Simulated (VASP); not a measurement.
```xyz
6
Lattice="4.9359 0.0000 0.0000 0.0000 4.9359 0.0000 0.0000 0.0000 2.9002" Properties=species:S:1:pos:R:3 pbc="T T T"
Nb     2.4679     2.4679     1.4501
Nb     0.0000     4.9359     0.0000
O      3.5152     3.5152     2.9002
O      1.4207     1.4207     0.0000
O      3.8887     1.0472     1.4501
O      1.0472     3.8887     1.4501
```

Computed with r2SCAN meta-GGA, VASP's PBE PAW potentials (set 64) (plane waves; VASP). Settings: 520 eV cut-off, 7×7×12 Γ-centred mesh, tetrahedra with Blöchl corrections, potentials Nb_sv O.

Problem. Give the energies of bands 16 to 29 at the high-symmetry points, in eV from the Fermi level.

Solution. 
| band | Γ | X | M | Z | R | A |
|---|---|---|---|---|---|---|
| 16 | -6.29 | -6.82 | -6.34 | -6.84 | -8.01 | -7.28 |
| 17 | -6.29 | -6.49 | -5.59 | -6.47 | -5.85 | -6.81 |
| 18 | -5.42 | -6.49 | -5.59 | -6.47 | -5.85 | -6.81 |
| 19 | -5.42 | -6.14 | -5.55 | -6.44 | -5.10 | -6.43 |
| 20 | -4.44 | -6.14 | -5.55 | -6.44 | -5.10 | -6.43 |
| 21 | -3.96 | -4.48 | -4.60 | -5.41 | -4.90 | -4.60 |
| 22 | -3.96 | -4.48 | -4.60 | -5.41 | -4.90 | -4.60 |
| 23 | -3.76 | -3.84 | -4.07 | -4.29 | -4.24 | -3.78 |
| 24 | -3.10 | -3.84 | -4.07 | -4.29 | -4.24 | -3.78 |
| 25 | -1.56 | -0.67 | -1.48 | 1.18 | -0.46 | 0.76 |
| 26 | -1.25 | -0.67 | -1.48 | 1.18 | -0.46 | 0.76 |
| 27 | 0.30 | 1.93 | 1.22 | 1.35 | 2.01 | 0.91 |
| 28 | 1.17 | 1.93 | 1.22 | 1.35 | 2.01 | 0.91 |
| 29 | 1.17 | 2.03 | 2.38 | 3.14 | 3.15 | 3.14 |

It has no gap at this level: it comes out as a metal or semimetal.

The structure comes from a computed database's NbO2 entry (P4_2/mnm); how it stands against other phases isn't given here. It was relaxed first.
